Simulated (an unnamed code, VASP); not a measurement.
# Cross-check of AgAu2 (Au-Ag-Au stack, (111) layers) between VASP and the unnamed code

Wanted: the spread between two codes on one cell, functional and k mesh. The structure shown is the end of the unnamed-code relaxation below.

Method: plane waves, with VASP 6.6.1 beside it; LDA, in the unnamed code.

**1. The structure**

The cell holds 3 atoms: 2 Au and 1 Ag. Its edges and angles: a = 2.754 Å, b = 2.754 Å, c = 33.245 Å, α = 90.0°, β = 90.0°, γ = 120.0°. It derives from AgAu2. Vacuum lies along c. The height across the vacuum is the one that the program set for its solve, not the one typed.

**2. The unnamed code: relaxation, LDA**

The unnamed code runs on its PAW soft_1 files.

This run makes the geometry at which the two programs are then compared.

Contents of input.yaml:

```yaml
crystal:
  lattice:
    - [2.89207, 0.0, 0.0]
    - [-1.44603, 2.5046, 0.0]
    - [0.0, 0.0, 15.72273]
  atoms:
    - { symbol: Au, position: [0.0, 0.0, 0.34981213] }
    - { symbol: Ag, position: [0.33333333, 0.66666667, 0.5] }
    - { symbol: Au, position: [0.66666667, 0.33333333, 0.65018787] }
  periodic: [true, true, false]
kpoints:
  mp_grid: { grid: [12, 12, 1] }
hamiltonian:
  xc: lda
  pseudopotentials: { kind: paw, paw: { folder: soft_1 }, xc_functional: pbe }
scf:
  occupations: { method: gaussian, width: 0.1 }
output:
  forces: true
  stress: true
  eigenvalues: true
  write_density: true
  write_potential: true
  elf: true
  volumetric_format: npy
relax:
  adjacent_minimum: "off"
  f_tol: 0.005
  max_steps: 80
  cell: { stress_2d_tol: 0.02 }
```

The run is started by

```
$ dft run input.yaml --threads 8 --pin off --max-ram 20480MiB --backend cpu --events-out ev --progress --plain --runs-dir out
```

Numbers of over 12 decimals in the logs are rounded to 6 here.

The log of the run:

```text
Warning: crystal.periodic: the lattice vector that does not repeat stood 0.000° off the slab's normal, 15.723 Å along it as the deck builds it. The run solves the slab on a vector along the normal, 33.245 Å long, with every atom where it was (on the deck's vector they left 11.00 Å outside them, and the widest stretch free of ions among them is 2.36 Å). A fractional position that the run reports is one of the run's ce [...]
crystal.periodic: the lattice vector that does not repeat stood 0.000° off the slab's normal, 15.723 Å along it as the deck builds it. The run solves the slab on a vector along the normal, 33.245 Å long, with every atom where it was (on the deck's vector they left 11.00 Å outside them, and the widest stretch free of ions among them is 2.36 Å). A fractional position that the run reports is one of the run's cell, which [...]
Engine: dft, aarch64-unknown-linux-gnu
Pseudopotentials: kind: paw
Pseudopotential: Au, paw, valence charge 19, recommended cutoff 420 eV (normal), soft_1/Au.paw
Pseudopotential: Ag, paw, valence charge 19, recommended cutoff 420 eV (normal), soft_1/Ag.paw
Functional definition: SPW92
  exchange = slater_x
  correlation = pw_c
Crystal: 3 atoms, lattice volume = 240.813 Å³
Basis set: ecut = 420 eV, 4707 PW (Γ)
Bands: 35, of which v1, the nominal top of the filled ones, is band 29 counted from 1 (28 counted from 0)
Symmetry: 12 space group operations
Space group: P-3m1 (ITA 164), of the structure as read, at distance tolerance 6.2e-5 Å
k-points: 19 of 144
Non-local potential: Au, projectors of the file, l = 0: 3, l = 1: 2, l = 2: 2, l = 3: 1
Non-local potential: Ag, projectors of the file, l = 0: 3, l = 1: 2, l = 2: 2, l = 3: 1
PAW form: soft (Blöchl's): semilocal exchange-correlation on the pseudo side does not see the compensation charge
PAW frozen core: Au, regenerated for the run's functional, and the local potential with it (the file was generated under x = pbe(κ = 0.804, μ = 0.219515), c = pbe(β = 0.066725))
PAW frozen core: Ag, regenerated for the run's functional, and the local potential with it (the file was generated under x = pbe(κ = 0.804, μ = 0.219515), c = pbe(β = 0.066725))
PAW one-centre angular grid: Au, 590 points (default); XC on 64 Gauss nodes
PAW one-centre angular grid: Ag, 590 points (default); XC on 64 Gauss nodes
Initial density: superposition of atomic densities (neutral atoms: chi_scale 0, normalization atom)
Initial wavefunctions: pseudopotential atomic-orbital guess
Functional: x = slater, c = lda
SCF iter   1: F=—  HF=-33191.067188 eV  |F-HF|=—  |Δ(HF+E_count)|=         —  Δρ=3.63e-2  dr2=3.56e0  ethr=3.10e-3  ⟨swp⟩=16.3  Hψ=4994  notcnv=0  defer=2
preconditioner: auto → LDOS  [insulator: Δε(μ)=0.138 eV  Ē_g=8.639 eV  σ=0.100 eV  W_gap=0.67  n_scr=22 (ndim 8)  ℏωp=13.7 eV  f_vac=0.743  D(μ)=1.32/eV (n_scr^D=10)  ε∞_Penn≈3.5  β→1.0]
[...]
SCF iter   4: F=—  HF=-33190.296067 eV  |F-HF|=—  |Δ(HF+E_count)|=   8.38e-9  Δρ=2.18e-6  dr2=8.80e-9  ethr=4.51e-12  ⟨swp⟩=18.4  Hψ=7254  notcnv=0
SCF iter   5: F=-33190.296067 eV  HF=-33190.296067 eV  |F-HF|=1.67e-10  |Δ(HF+E_count)|=   2.79e-9  Δρ=4.84e-7  dr2=2.82e-10  ethr=4.51e-12  ⟨swp⟩=10.1  Hψ=5369  notcnv=0
SCF 6 converged in 5 iterations: F = -33190.296067 eV  dr2 = 2.82e-10
relax step   6: F+E_penalty+E_count = -33190.29606740 eV  Δ(F+E_penalty+E_count) = +1.131e-8 eV  max|allowed force component| = 8.461e-5 eV/Å  Δτ_max = 0.0004 Å  P = -0.001 N/m  Ω = 218.299 Å³  energy of the carried Pulay correction = +1.413e-3 eV  fix = [c, alpha, beta]  reactions: c -0.000 N/m  (5 SCF iters, dr2 threshold 2.57e-9 eV, accepted)
Initial wavefunctions: pseudopotential atomic-orbital guess (no wavefunctions were taken with the density)
iter 1 solved again at ethr=7.61e-7 eV; its pass at ethr=3.10e-3 eV (dr2=4.34e-4 eV) is discarded
SCF iter   1: F=—  HF=-33190.294568 eV  |F-HF|=—  |Δ(HF+E_count)|=         —  Δρ=9.81e-5  dr2=2.84e-6  ethr=7.61e-7  ⟨swp⟩=5.7  Hψ=8122  notcnv=0
SCF iter   2: F=—  HF=-33190.294544 eV  |F-HF|=—  |Δ(HF+E_count)|=   2.39e-5  Δρ=4.00e-5  dr2=2.76e-6  ethr=4.99e-9  ⟨swp⟩=4.1  Hψ=1853  notcnv=0
SCF iter   3: F=—  HF=-33190.294543 eV  |F-HF|=—  |Δ(HF+E_count)|=   6.01e-7  Δρ=2.39e-5  dr2=1.05e-6  ethr=4.84e-9  ⟨swp⟩=3.0  Hψ=1393  notcnv=0
SCF iter   4: F=—  HF=-33190.294543 eV  |F-HF|=—  |Δ(HF+E_count)|=   2.97e-7  Δρ=8.31e-6  dr2=1.22e-7  ethr=1.85e-9  ⟨swp⟩=3.4  Hψ=1369  notcnv=0
SCF iter   5: F=—  HF=-33190.294543 eV  |F-HF|=—  |Δ(HF+E_count)|=   3.09e-8  Δρ=1.39e-6  dr2=3.03e-9  ethr=2.14e-10  ⟨swp⟩=3.2  Hψ=1434  notcnv=0
SCF iter   6: F=—  HF=-33190.294543 eV  |F-HF|=—  |Δ(HF+E_count)|=  7.13e-10  Δρ=2.93e-7  dr2=1.52e-10  ethr=5.32e-12  ⟨swp⟩=3.3  Hψ=1574  notcnv=0
SCF iter   7: F=—  HF=-33190.294543 eV  |F-HF|=—  |Δ(HF+E_count)|=  2.91e-11  Δρ=6.30e-8  dr2=9.57e-12  ethr=1.00e-12  ⟨swp⟩=2.5  Hψ=1038  notcnv=0
SCF iter   8: F=-33190.294543 eV  HF=-33190.294543 eV  |F-HF|=5.82e-11  |Δ(HF+E_count)|=    0.00e0  Δρ=1.28e-8  dr2=1.97e-13  ethr=1.00e-12  ⟨swp⟩=14.9  Hψ=5096  notcnv=0
SCF 7 converged in 8 iterations: F = -33190.294543 eV  dr2 = 1.97e-13
relax step   7: F+E_penalty+E_count = -33190.29454306 eV  Δ(F+E_penalty+E_count) = +1.524e-3 eV  max|allowed force component| = 1.147e-4 eV/Å  Δτ_max = 0.0000 Å  P = +0.001 N/m  Ω = 218.299 Å³  fix = [c, alpha, beta]  reactions: c +0.000 N/m  stress off target by 5.66e-4 N/m on what of the cell is left free  SCF on the basis re-selected at this cell (its energy is not comparable with the rows above)  (8 SCF iters)
basis re-selected at this cell: Δ(F+E_penalty+E_count) = +1.524e-3 eV, ΔP = +0.002 N/m vs the last step (what re-selecting the basis moved, of the pressure what is left beyond the Pulay correction that the steps carried, after the strain that the cell walked since its last selection, with what the two solves' SCF thresholds leave and, on support functions, any second-order correction that the steps lacked; it is no m [...]
WARN: The output density's exchange-correlation potential varies sharply where the density is thin. Do not read a vacuum level from v_tot or v_xc, or from such a field of the output density. On a cell that repeats whose density bears no net charge and no dipole along the vacuum's axis use v_es (v_loc + v_h of the components); under efield.dipole_correction with no amplitude use v_es + v_field, which holds any externa [...]
SCF converged after 8 iterations
Free energy (F): -33190.294543 eV
Harris-Foulkes:  -33190.294543 eV  (|F-HF|=5.82e-11)
Internal energy: -33190.292349 eV  (E = F + TS)
E sigma→0 (E₀):  -33190.293446 eV
Entropy (-TS):   -0.002194 eV (-0.731 meV/atom)
Fermi energy:    -5.475724 eV
--- Per-component energies (eV) ---
  E_band       = -2076.941005
  E_kinetic    = 1625.769164
  E_local      = -273796.906078  (includes V_loc(G=0)·N_el)
  E_nonlocal   = 248.979065
  E_hartree    = 135937.674251
  E_xc         = -586.604503
  E_vxc        = -723.982898  (∫ρ·V_xc dr)
  E_paw        = -22719.386890  (= ΣΔE_a)
  E_vpaw       = -1306.152173  (= ΣTr[D̂ρ^β])
  E_aug_tail   = 0.003324  (compensation charges beyond the density's cutoff)
  E_ewald      = 126098.409018
  E_core_change = 1.770300  (= ΣΔE_core)
  E_smearing   = -0.002194  (= −TS)
  E_closure    = 0.000000  (closes the sum)
  Σ components = -33190.294543   (vs F -33190.294543, Δ=0.00e0)
--- Forces (eV/Å), atoms counted from 1 ---
  atom   1  Au     0.00000000    -0.00000000    -0.00011471
  atom   2  Ag     0.00000000     0.00000000     0.00000000
  atom   3  Au    -0.00000000     0.00000000     0.00011471
  max |Σ_I F_I| component: 2.31e-18 eV/Å
--- 2D stress c σ (N/m, compression-positive) ---
        0.000566       0.000000      -0.000000
        0.000000       0.000566      -0.000000
       -0.000000      -0.000000       0.000000
  P = ½ c Tr σ = 0.0006 N/m
--- Band table (eV; the first three rows and the last of 19) ---
  k-point 0: bands = [... 25 lower, -7.9237, -7.9237, -7.7408, -7.7408, -7.4110, -5.6980, -0.7512 (-0.7525°), -0.1661 (-0.1971°?), ... 2 higher]
  k-point 1: bands = [... 25 lower, -8.3985, -8.1768, -7.9545, -7.7639, -6.8898, -5.0599, -0.6124 (-0.6135°), 0.0228 (-0.0090°?), ... 2 higher]
  k-point 2: bands = [... 25 lower, -8.9297, -8.5537, -8.0449, -7.8199, -6.1874, -3.7997, -0.1899 (-0.1906°), 0.5870 (0.5532°?), ... 2 higher]
  k-point 18: bands = [... 25 lower, -8.1112, -8.1112, -1.8948, -1.8948, -0.5545, 0.2329, 0.2329, 0.5399, ... 2 higher]
  ° read free of the cell's end (the report's vacuum.weakly_bound_levels)
  °? not known for the slab's own: over its row's bound_up_to_ev there, or no deeper under its free states than its continued_xc_part_ev in size
--- Relaxed structure (6 steps of the walk, 6 accepted, 1 SCFs on fresh bases) ---
  F+E_penalty+E_count = -33190.29454306 eV   max|allowed force component| = 1.147e-4 eV/Å   (the final SCF, on the basis selected at the relaxed cell)
  cell:  # Å, volume = 218.2986 Å³
    - [2.753557, -2.748496241434633e-6, 0]
    - [-1.376776, 2.384652, 0]
    - [0, 0, 33.245453]
  atoms:
    - { symbol: Au, position: [3.7385927736255892e-19, -3.738579846584039e-19, 0.163914] }
    - { symbol: Ag, position: [0.333333, 0.666667, 0.236464] }
    - { symbol: Au, position: [0.666667, 0.333333, 0.309015] }
```

It took 12 s on 8 threads of Arm Neoverse V2, shared host; peak memory 0.73 GiB.

Reading the cycles: dr2 is the Hartree energy of the density residual (eV), the measure of convergence; HF is the Harris–Foulkes estimate of the energy, which meets the free energy F at convergence.

**3. VASP: single point, LDA**

The same cell, functional (in two slightly different forms), mesh and smearing now go to VASP, with its own data sets.

Lines of VASP's logs that name or quote its potential files are left out.

Contents of INCAR:

```
PREC     = Accurate       # precision mode
ENCUT    = 520            # plane-wave cutoff, eV
EDIFF    = 1E-6           # SCF threshold, eV
ISMEAR   = 0              # smearing method
SIGMA    = 0.1            # smearing width, eV
LREAL    = False          # projectors in reciprocal space
LASPH    = True           # aspherical terms in the spheres
NELM     = 80             # most SCF steps
ALGO     = Fast           # electronic algorithm
ISIF     = 2              # what is computed and relaxed
LWAVE    = False          # write WAVECAR
LCHARG   = True           # write CHGCAR
LDIPOL   = True         
IDIPOL   = 3            
DIPOL    = 0.5 0.5 0.236
LELF     = True           # ELF
LVHAR    = True         
LVACPOTAV= True         
NBANDS   = 24             # bands
```

Contents of POSCAR:

```
AgAu2
1.0
    2.7535568219     -0.0000027485      0.0000000000
   -1.3767760307      2.3846515328      0.0000000000
    0.0000000000      0.0000000000     33.2454533171
Au Ag
2 1
Direct
    0.0000000000      0.0000000000      0.1639140645
    0.6666666667      0.3333333333      0.3090146650
    0.3333333333      0.6666666667      0.2364643648
```

Contents of KPOINTS:

```
regular mesh
0
Gamma
  12 12 1
```

PAW data sets: Au and Ag (LDA family, release 64).

The run is started by

```
$ mpirun -np 1 vasp_std > vasp.out
```

The log of the run:

```text
[banner, memory and clock lines left out]
POSCAR found type information on POSCAR AuAg
 POSCAR found :  2 types and       3 ions
 LDA part: xc-table for (Slater(with rela. corr.)+CA(PZ))
 , standard interpolation
 POSCAR, INCAR and KPOINTS ok, starting setup
 FFT: planning ... GRIDC
 FFT: planning ... GRID_SOFT
 FFT: planning ... GRID
 WAVECAR not read
 entering main loop
N       E                     dE             d eps       ncg     rms          rms(c)
DAV:   1     0.211437835973E+03    0.21144E+03   -0.13182E+04   936   0.108E+03
DAV:   2    -0.411455431206E+01   -0.21555E+03   -0.20112E+03  1128   0.231E+02
DAV:   3    -0.128517801036E+02   -0.87372E+01   -0.81369E+01  1112   0.470E+01
DAV:   4    -0.129763406114E+02   -0.12456E+00   -0.12429E+00  1144   0.559E+00
DAV:   5    -0.129781581956E+02   -0.18176E-02   -0.18175E-02  1168   0.633E-01    0.143E+01
RMM:   6    -0.120516210043E+02    0.92654E+00   -0.24095E+00   949   0.103E+01    0.900E+00
RMM:   7    -0.120016715859E+02    0.49949E-01   -0.30577E-01   990   0.321E+00    0.316E+00
RMM:   8    -0.119924312967E+02    0.92403E-02   -0.54232E-02   990   0.168E+00    0.547E-01
RMM:   9    -0.119923683835E+02    0.62913E-04   -0.26306E-03  1035   0.318E-01    0.164E-01
RMM:  10    -0.119926320774E+02   -0.26369E-03   -0.53183E-04  1069   0.128E-01    0.145E-01
RMM:  11    -0.119927048296E+02   -0.72752E-04   -0.13498E-04  1088   0.686E-02    0.270E-02
RMM:  12    -0.119928085458E+02   -0.10372E-03   -0.38990E-05  1114   0.309E-02    0.238E-02
RMM:  13    -0.119928299382E+02   -0.21392E-04   -0.13108E-05  1066   0.194E-02    0.705E-03
RMM:  14    -0.119929090747E+02   -0.79136E-04   -0.23885E-05   995   0.135E-02    0.105E-02
RMM:  15    -0.119929132278E+02   -0.41531E-05   -0.14527E-06   788   0.541E-03    0.531E-03
RMM:  16    -0.119929364321E+02   -0.23204E-04   -0.48586E-06   862   0.519E-03    0.271E-03
RMM:  17    -0.119929387595E+02   -0.23274E-05   -0.28486E-07   670   0.232E-03    0.148E-03
RMM:  18    -0.119929421652E+02   -0.34057E-05   -0.28519E-07   589   0.174E-03    0.103E-03
RMM:  19    -0.119929424839E+02   -0.31867E-06   -0.31961E-08   444   0.125E-03
   1 F= -.11992942E+02 E0= -.11991847E+02  d E =-.219051E-02
```

[end of part 1 of 2]

[Lines on the potential files, build, host, timing and source positions are cut from VASP's logs without a mark.]

[Logs are printed without paths, hosts, clocks, repeated set-up lines and the standing remarks that a program may print on its own settings, such as how far it seeks lower states.]

[Hosts, paths, dates, database ids (printed as entryN), source tags and the programs' standing remarks are cut or masked in the printed files.]

[VASP runs that did not converge can be left out without a line of their own.]
